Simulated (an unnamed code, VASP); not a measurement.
# MgO2 in VASP and in the unnamed code

File INCAR:

```
PREC     = Accurate       # precision mode
ENCUT    = 520            # plane-wave cutoff, eV
EDIFF    = 1E-7           # SCF threshold, eV
ISMEAR   = -1             # smearing method
SIGMA    = 0.05           # smearing width, eV
LREAL    = F              # projectors in reciprocal space
LASPH    = T              # aspherical terms in the spheres
NELM     = 100            # most SCF steps
ALGO     = Normal         # electronic algorithm
ISIF     = 2              # what is computed and relaxed
LWAVE    = F              # write WAVECAR
LCHARG   = F              # write CHGCAR
GGA      = PS             # functional
NBANDS   = 14             # bands
```

File KPOINTS:

```
regular mesh
0
Gamma
  10 10 10
```

Contents of POSCAR:

```
MgO2
1.0
    1.5939904833      0.9202908347      3.4705286457
   -1.5939904833      0.9202908347      3.4705286457
    0.0000000000     -1.8405816693      3.4705286457
Mg O
1 2
Direct
    0.0000000000      0.0000000000      0.0000000000
    0.5712140000      0.5712140000      0.5712140000
    0.4287860000      0.4287860000      0.4287860000
```

input.yaml

```yaml
crystal:
  lattice:
    - [1.5939904833, 0.9202908347, 3.4705286457]
    - [-1.5939904833, 0.9202908347, 3.4705286457]
    - [0.0, -1.8405816693, 3.4705286457]
  atoms:
    - { symbol: Mg, position: [0.0, 0.0, 0.0] }
    - { symbol: O, position: [0.571214, 0.571214, 0.571214] }
    - { symbol: O, position: [0.428786, 0.428786, 0.428786] }
hamiltonian:
  xc: pbesol
  pseudopotentials: { kind: paw }
kpoints:
  mp_grid: { grid: [10, 10, 10] }
scf:
  occupations: { method: fermi_dirac, width: 0.05 }
output:
  forces: true
  stress: true
  eigenvalues: true
  write_density: true
  write_potential: true
  elf: true
  volumetric_format: npy
```

Change from the starting cell: volume scaled by 0.98.

Alike in both runs: task single point; functional PBEsol; k mesh 10 × 10 × 10; occupations fermi-dirac, width 0.05 eV; no spin polarisation.

|  | VASP | unnamed code |
| --- | --- | --- |
| version | VASP 6.6.1 | unnamed code |
| potentials or method | VASP PAW PBE potentials, release 64 (Mg, O) | unnamed-code PAW |
| plane-wave cutoff (eV) | 520 | 420 |
| valence electrons in the cell | 14 | 22 |

|  | VASP | unnamed code | unnamed code less VASP |
| --- | --- | --- | --- |
| gap on the k mesh at the Fermi level (eV) | 2.33 | 2.36 | +0.028 |
| least direct gap on the mesh (eV) | 2.33 | 2.36 | +0.028 |
| pressure (GPa) | -2.5 | -2.3 | +0.15 |
| largest component of the traceless stress (GPa) | 0.01 | 1.13 | +1.120 |
| rms of the force components (eV/Å) | 0.009 | 0.100 | +0.0905 |

Atom by atom the forces differ by 0.090 eV/Å (rms over components). The two sets of potentials don't hold the same shells in valence.

Caveats: the PAW data sets were made with another functional, which shifts forces and pressure a little (VASP); the pressure holds a Pulay correction of +0.9 GPa for the finite cutoff (unnamed code); the PAW data sets come from PBE, with cores solved anew for the run's functional, which leaves a small shift of forces and pressure (unnamed code). A k mesh can miss the band edges.

How long it took:

|  | VASP | unnamed code |
| --- | --- | --- |
| wall time | not given | 2.6 s |
| run on | 1 core | 1 thread |
| processor | Intel Xeon Platinum 8488C (Sapphire Rapids) | Intel Xeon at 2.3 GHz |
| launch command | `mpirun -np 1 vasp_std > vasp.out` | `dft run input.yaml --threads 1 --pin off --max-ram 3584MiB --backend cpu --events-out ev --progress --plain --runs-dir out` |

Each time is that of a single run on a host shared with other jobs, which can slow it. A time includes anything else that the run computed. The unnamed code was a development build.
